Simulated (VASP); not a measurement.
A cell of TiB₂ (AlB2 type) near equilibrium:

```xyz
3
Lattice="1.5155 -2.6249 0.0000 1.5155 2.6249 0.0000 0.0000 0.0000 3.2282" Properties=species:S:1:pos:R:3 pbc="T T T"
Ti     0.0000     0.0000     0.0000
B      1.5155     0.8750     1.6141
B      1.5155    -0.8750     1.6141
```

Calculation: PBE GGA, VASP's PBE PAW potentials (set 64) (plane waves; VASP 6.6.1).

```json
[
 {"run": "as it is", "ΔE (meV/atom)": "0.0", "σxx": "0.22", "σyy": "0.22", "σzz": "-0.11", "largest shear component, with its sign (GPa)": "0.00", "largest force (eV/Å)": "0.000"},
 {"run": "after one change", "ΔE (meV/atom)": "1.0", "σxx": "0.26", "σyy": "0.26", "σzz": "-0.11", "largest shear component, with its sign (GPa)": "0.00", "largest force (eV/Å)": "0.233"}
]
```
Stress is in GPa, positive when the cell is compressed.

**Question.** Which change was made?
(A) atom 2 (B) moved by 0.025 Å along z
(B) atom 3 (B) moved by -0.050 Å along x
(C) isotropic strain of +4.0 %
(D) isotropic strain of -3.0 %

**Answer.** A, atom 2 (B) moved by 0.025 Å along z

The compound is TiB2 in the AlB2 type structure.
